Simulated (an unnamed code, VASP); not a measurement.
# GaAs (GaAsSb) in two plane-wave programs, part 2 of 2

Aim: how closely do two programs agree when they are given the same cell, functional and k mesh? The start cell is built, not measured: As first built, before any earlier steps moved the atoms: 0 of 8 As sites hold Sb, ordered to mimic a random alloy; start cell by Vegard's rule. The cell comes out of the VASP series on this material, whose earlier steps may have relaxed, scaled or displaced it; both programs get it as it stands.

VASP 6.6.1 and the unnamed code.

So far. Step 2 (unnamed code: single point, LDA): The run ends at a pressure of -0.14 GPa.

### 3. VASP: single point, LDA

Level of this step: LDA; plane waves and PAW (Ga_d, As) (VASP).

The same cell, functional (in two slightly different forms), mesh and smearing now go to VASP, with its own data sets and cutoff.

Lines of VASP's logs that name or quote its potential files are left out.

The input asks for a relaxation, which ended at its first step since no free force or stress exceeded the threshold; so it serves as a single point.

File INCAR:

```
SYSTEM = GaAs
PREC = Accurate
ENCUT = 400
EDIFF = 1E-06
NELM = 120
ISMEAR = 0
SIGMA = 0.02
LREAL = .FALSE.
ALGO = Normal
GGA = CA
NBANDS = 89
LORBIT = 11
LWAVE = .FALSE.
LCHARG = .FALSE.
KPAR = 8
IBRION = 2
NSW = 60
ISIF = 3
EDIFFG = -0.015
POTIM = 0.4
```

File POSCAR:

```
GaAs
1.0
    0.0000000000      5.6059467130      5.6059467130
    5.6059467130      0.0000000000      5.6059467130
    5.6059467130      5.6059467130      0.0000000000
Ga As
8 8
Direct
    0.0000000000      0.0000000000      0.0000000000
    0.0000000000      0.0000000000      0.5000000000
    0.0000000000      0.5000000000      0.0000000000
    0.0000000000      0.5000000000      0.5000000000
    0.5000000000      0.0000000000      0.0000000000
    0.5000000000      0.0000000000      0.5000000000
    0.5000000000      0.5000000000      0.0000000000
    0.5000000000      0.5000000000      0.5000000000
    0.1250000000      0.1250000000      0.1250000000
    0.1250000000      0.1250000000      0.6250000000
    0.1250000000      0.6250000000      0.1250000000
    0.1250000000      0.6250000000      0.6250000000
    0.6250000000      0.1250000000      0.1250000000
    0.6250000000      0.1250000000      0.6250000000
    0.6250000000      0.6250000000      0.1250000000
    0.6250000000      0.6250000000      0.6250000000
```

File KPOINTS:

```
Automatic mesh
0
Gamma
4 4 4
0 0 0
```

Potentials, in the order of the species: Ga_d and As (LDA family, release 64).

Launch:

```
$ mpirun -np 8 vasp_std
```

Numbers of over 12 decimals in the logs are rounded to 6 here.

The log of the run:

```text
[banner, memory and clock lines left out]
running    8 mpi-ranks, on    1 nodes
 distrk:  each k-point on    1 cores,    8 groups
 distr:  one band on    1 cores,    1 groups

 POSCAR found type information on POSCAR GaAs
 POSCAR found :  2 types and      16 ions
|                                                                             |
|           W    W    AA    RRRRR   N    N  II  N    N   GGGG   !!!           |
|           W    W   A  A   R    R  NN   N  II  NN   N  G    G  !!!           |
|           W    W  A    A  R    R  N N  N  II  N N  N  G       !!!           |
|           W WW W  AAAAAA  RRRRR   N  N N  II  N  N N  G  GGG   !            |
|           WW  WW  A    A  R   R   N   NN  II  N   NN  G    G                |
|           W    W  A    A  R    R  N    N  II  N    N   GGGG   !!!           |
|                                                                             |
|     For optimal performance we recommend to set                             |
|       NCORE = 2 up to number-of-cores-per-socket                            |
|     NCORE specifies how many cores store one orbital (NPAR=cpu/NCORE).      |
|     This setting can greatly improve the performance of VASP for DFT.       |
|     The default, NCORE=1 might be grossly inefficient on modern             |
|     multi-core architectures or massively parallel machines. Do your        |
|     Unfortunately you need to use the default for GW and RPA                |
|     calculations (for HF NCORE is supported but not extensively tested      |
|     yet).                                                                   |
|                                                                             |

 LDA part: xc-table for (Slater(with rela. corr.)+CA(PZ))
 , standard interpolation
 POSCAR, INCAR and KPOINTS ok, starting setup
 FFT: planning ... GRIDC
 FFT: planning ... GRID_SOFT
 FFT: planning ... GRID
 WAVECAR not read
 entering main loop
       N       E                     dE             d eps       ncg     rms          rms(c)
DAV:   1     0.137819436158E+04    0.13782E+04   -0.52956E+04  1568   0.199E+03
DAV:   2     0.218429942611E+03   -0.11598E+04   -0.11087E+04  1488   0.590E+02
DAV:   3    -0.550596258334E+02   -0.27349E+03   -0.25719E+03  1760   0.191E+02
DAV:   4    -0.777106426051E+02   -0.22651E+02   -0.22300E+02  1660   0.541E+01
DAV:   5    -0.789583882626E+02   -0.12477E+01   -0.12435E+01  1958   0.138E+01    0.880E+00
DAV:   6    -0.774371109109E+02    0.15213E+01   -0.23796E+00  2055   0.121E+01    0.489E+00
DAV:   7    -0.771054733420E+02    0.33164E+00   -0.12027E+00  1698   0.324E+00    0.139E+00
DAV:   8    -0.770914955265E+02    0.13978E-01   -0.20190E-01  1614   0.328E+00    0.366E-01
DAV:   9    -0.770907649358E+02    0.73059E-03   -0.31195E-02  1840   0.144E+00    0.137E-01
DAV:  10    -0.770909255852E+02   -0.16065E-03   -0.52482E-03  1750   0.421E-01    0.616E-02
DAV:  11    -0.770910705497E+02   -0.14496E-03   -0.86339E-04  2110   0.125E-01    0.479E-02
DAV:  12    -0.770910005612E+02    0.69989E-04   -0.19574E-04  1732   0.722E-02    0.111E-02
DAV:  13    -0.770910038610E+02   -0.32998E-05   -0.34702E-05  1471   0.170E-02    0.124E-02
DAV:  14    -0.770910107627E+02   -0.69017E-05   -0.19387E-05  1831   0.223E-02    0.392E-02
DAV:  15    -0.770910032423E+02    0.75204E-05   -0.25892E-05  1837   0.296E-02    0.483E-03
DAV:  16    -0.770910034051E+02   -0.16283E-06   -0.20367E-06  1085   0.514E-03
   1 F= -.77091003E+02 E0= -.77091003E+02  d E =-.770910E+02
 curvature:   0.00 expect dE= 0.000E+00 dE for cont linesearch  0.000E+00
 trial: gam= 0.00000 g(F)=  0.148E-43 g(S)=  0.147E-04 ort = 0.000E+00 (trialstep = 0.100E+01)
 search vector abs. value=  0.147E-04
 reached required accuracy - stopping structural energy minimisation
```

From OUTCAR (step 3):

```text
ion  position               nearest neighbor table
   1  0.000  0.000  0.000-  10 2.43   9 2.43  11 2.43  13 2.43
   2  0.000  0.000  0.500-   9 2.43  10 2.43  12 2.43  14 2.43
   3  0.000  0.500  0.000-  12 2.43  11 2.43   9 2.43  15 2.43
   4  0.000  0.500  0.500-  11 2.43  10 2.43  12 2.43  16 2.43
   5  0.500  0.000  0.000-  14 2.43  13 2.43   9 2.43  15 2.43
   6  0.500  0.000  0.500-  13 2.43  10 2.43  14 2.43  16 2.43
   7  0.500  0.500  0.000-  16 2.43  13 2.43  15 2.43  11 2.43
   8  0.500  0.500  0.500-  15 2.43  14 2.43  12 2.43  16 2.43
   9  0.125  0.125  0.125-   2 2.43   1 2.43   3 2.43   5 2.43
  10  0.125  0.125  0.625-   1 2.43   2 2.43   4 2.43   6 2.43
  11  0.125  0.625  0.125-   4 2.43   3 2.43   1 2.43   7 2.43
  12  0.125  0.625  0.625-   3 2.43   2 2.43   4 2.43   8 2.43
  13  0.625  0.125  0.125-   6 2.43   5 2.43   1 2.43   7 2.43
  14  0.625  0.125  0.625-   5 2.43   2 2.43   6 2.43   8 2.43
  15  0.625  0.625  0.125-   8 2.43   5 2.43   7 2.43   3 2.43
  16  0.625  0.625  0.625-   7 2.43   6 2.43   4 2.43   8 2.43

  LATTYP: Found a face centered cubic cell.
 ALAT       =    11.2118934260

 Subroutine GETGRP returns: Found 24 space group operations
 (whereof 24 operations were pure point group operations)

The static configuration has the point symmetry T_d .

 Found      8 irreducible k-points:

   k-points           NKPTS =      8   k-points in BZ     NKDIM =      8   number of bands    NBANDS=     89

   dimension x,y,z NGX =    54 NGY =   54 NGZ =   54
   dimension x,y,z NGXF=   108 NGYF=  108 NGZF=  108

   ENCUT  =  400.0 eV  29.40 Ry    5.42 a.u.  12.93 12.93 12.93*2*pi/ulx,y,z

   NELECT =     144.0000    total number of electrons

 k-points in reciprocal lattice and weights: Automatic mesh
   0.00000000  0.00000000  0.00000000       0.016
   0.25000000  0.00000000  0.00000000       0.125
   0.50000000  0.00000000  0.00000000       0.062
   0.25000000  0.25000000  0.00000000       0.094
   0.50000000  0.25000000  0.00000000       0.375
  -0.25000000  0.25000000  0.00000000       0.188
   0.50000000  0.50000000  0.00000000       0.047
  -0.25000000  0.50000000  0.25000000       0.094

 average (electrostatic) potential at core
       1 -67.3094       2 -67.3094       3 -67.3094       4 -67.3094       5 -67.3094
       6 -67.3094       7 -67.3094       8 -67.3094       9 -53.5605      10 -53.5605
      11 -53.5605      12 -53.5605      13 -53.5605      14 -53.5605      15 -53.5605
      16 -53.5605

 E-fermi :   4.1877

 k-point     1 :       0.0000    0.0000    0.0000
  band No.  band energies     occupation
    ...
     68       2.8625      2.00000
     69       2.8625      2.00000
     70       4.0485      2.00000
     71       4.0485      2.00000
     72       4.0485      2.00000
     73       4.5719      0.00000
     74       4.9826      0.00000
     75       4.9826      0.00000
     76       4.9826      0.00000
     77       4.9826      0.00000
    ...

 k-point     2 :       0.2500    0.0000    0.0000
  band No.  band energies     occupation
    ...
     68       2.5417      2.00000
     69       2.9886      2.00000
     70       2.9886      2.00000
     71       3.8003      2.00000
     72       3.8003      2.00000
     73       5.1097      0.00000
     74       5.6126      0.00000
     75       5.6126      0.00000
     76       5.6126      0.00000
     77       5.6349      0.00000
    ...

 k-point     3 :       0.5000    0.0000    0.0000
  band No.  band energies     occupation
    ...
     68       1.9278      2.00000
     69       3.3406      2.00000
     70       3.3406      2.00000
     71       3.3406      2.00000
     72       3.3406      2.00000
     73       5.4502      0.00000
     74       5.4502      0.00000
     75       6.1438      0.00000
     76       6.1438      0.00000
     77       6.1438      0.00000
    ...

  Total       -0.0451466     -0.0451466     -0.0451466      0.0000000      0.0000000      0.0000000
  in kB       -0.2052857     -0.2052857     -0.2052857      0.0000000      0.0000000      0.0000000
  external PRESSURE =      -0.2052857 kB  Pullay stress =       0.0000000 kB

  energy-cutoff  :      400.00
  volume of cell :      352.35
      direct lattice vectors                 reciprocal lattice vectors
     0.000000000  5.605946713  5.605946713    -0.089191001  0.089191001  0.089191001
     5.605946713  0.000000000  5.605946713     0.089191001 -0.089191001  0.089191001
     5.605946713  5.605946713  0.000000000     0.089191001  0.089191001 -0.089191001

 POSITION                                       TOTAL-FORCE (eV/Angst)
 -----------------------------------------------------------------------------------
      0.00000      0.00000      0.00000         0.000000      0.000000     -0.000000
      2.80297      2.80297      0.00000         0.000000      0.000000      0.000000
      2.80297      0.00000      2.80297         0.000000      0.000000     -0.000000
      5.60595      2.80297      2.80297         0.000000      0.000000      0.000000
      0.00000      2.80297      2.80297         0.000000      0.000000     -0.000000
      2.80297      5.60595      2.80297         0.000000      0.000000      0.000000
      2.80297      2.80297      5.60595         0.000000      0.000000     -0.000000
      5.60595      5.60595      5.60595         0.000000      0.000000     -0.000000
      1.40149      1.40149      1.40149        -0.000000     -0.000000      0.000000
      4.20446      4.20446      1.40149        -0.000000     -0.000000     -0.000000
      4.20446      1.40149      4.20446        -0.000000     -0.000000     -0.000000
      7.00743      4.20446      4.20446        -0.000000     -0.000000     -0.000000
      1.40149      4.20446      4.20446        -0.000000     -0.000000     -0.000000
      4.20446      7.00743      4.20446        -0.000000     -0.000000      0.000000
      4.20446      4.20446      7.00743        -0.000000     -0.000000      0.000000
      7.00743      7.00743      7.00743        -0.000000     -0.000000      0.000000
 -----------------------------------------------------------------------------------
    total drift:                                0.000006      0.000006      0.000008

  FREE ENERGIE OF THE ION-ELECTRON SYSTEM (eV)
  ---------------------------------------------------
  free  energy   TOTEN  =       -77.0910034051 eV

  energy  without entropy=      -77.0910034051  energy(sigma->0) =      -77.09100341

 reached required accuracy - stopping structural energy minimisation

 total charge
# of ion       s       p       d       tot
------------------------------------------
    1        0.894   0.832   9.998  11.724
    2        0.894   0.832   9.998  11.724
    3        0.894   0.832   9.998  11.724
    4        0.894   0.832   9.998  11.724
    5        0.894   0.832   9.998  11.724
    6        0.894   0.832   9.998  11.724
    7        0.894   0.832   9.998  11.724
    8        0.894   0.832   9.998  11.724
    9        1.215   1.613   0.033   2.862
   10        1.215   1.613   0.033   2.862
   11        1.215   1.613   0.033   2.862
   12        1.215   1.613   0.033   2.862
   13        1.215   1.613   0.033   2.862
   14        1.215   1.613   0.033   2.862
   15        1.215   1.613   0.033   2.862
   16        1.215   1.613   0.033   2.862
--------------------------------------------------
tot         16.873  19.566  80.246 116.685

[... 3 further parts left out ...]
```

CONTCAR:

```
GaAs
   1.00000000000000
     0.0000000000000000    5.6059467129999998    5.6059467129999998
     5.6059467129999998    0.0000000000000000    5.6059467129999998
     5.6059467129999998    5.6059467129999998    0.0000000000000000
  Ga              As
     8     8
Direct
     0.0000000000000000    0.0000000000000000    0.0000000000000000
     0.0000000000000000    0.0000000000000000    0.5000000000000000
     0.0000000000000000    0.5000000000000000    0.0000000000000000
     0.0000000000000000    0.5000000000000000    0.5000000000000000
     0.5000000000000000    0.0000000000000000    0.0000000000000000
     0.5000000000000000    0.0000000000000000    0.5000000000000000
     0.5000000000000000    0.5000000000000000    0.0000000000000000
     0.5000000000000000    0.5000000000000000    0.5000000000000000
     0.1250000000000000    0.1250000000000000    0.1250000000000000
     0.1250000000000000    0.1250000000000000    0.6250000000000000
     0.1250000000000000    0.6250000000000000    0.1250000000000000
     0.1250000000000000    0.6250000000000000    0.6250000000000000
     0.6250000000000000    0.1250000000000000    0.1250000000000000
     0.6250000000000000    0.1250000000000000    0.6250000000000000
     0.6250000000000000    0.6250000000000000    0.1250000000000000
     0.6250000000000000    0.6250000000000000    0.6250000000000000
```

The gap is read on the k-mesh alone, so it is an upper bound where the band edges lie off the mesh.

### 4. Comparison

Known differences besides the PAW data sets themselves: the two LDA forms differ slightly; the data sets hold 224 valence electrons in the unnamed code (default PAW (the set named soft_2) files) and 144 in VASP; the cutoff is 420 eV in the unnamed code and 400 eV in VASP; the unnamed code makes its cores anew for this functional, VASP keeps those of its LDA data sets. Total energies have different zeros and are not compared.

The two programs side by side:

```
              quantity  unnamed  VASP  difference
        pressure (GPa)   -0.14  -0.02       -0.11
gap on the k mesh (eV)   0.475  0.523      -0.049
```

The unnamed code's pressure holds a Pulay correction of 0.03 GPa; VASP's holds none.

### 5. Outcome

| Property | Result |
| --- | --- |
| difference in gap on the k mesh (single point, LDA) | -0.049 eV |

**Reading.** The difference in gap on the k mesh is -0.049 eV (single point, LDA), within the 0.08 eV picked in this series as the mark of a large difference. Differences of this kind measure data sets and numerical settings, not the functional's error against experiment.

[Lines on the potential files, build, host, timing and source positions are cut from VASP's logs without a mark.]

[Logs are printed without paths, hosts, clocks, repeated set-up lines and the standing remarks that a program may print on its own settings, such as how far it seeks lower states.]

[Hosts, paths, dates, database ids (printed as entryN), source tags and the programs' standing remarks are cut or masked in the printed files.]
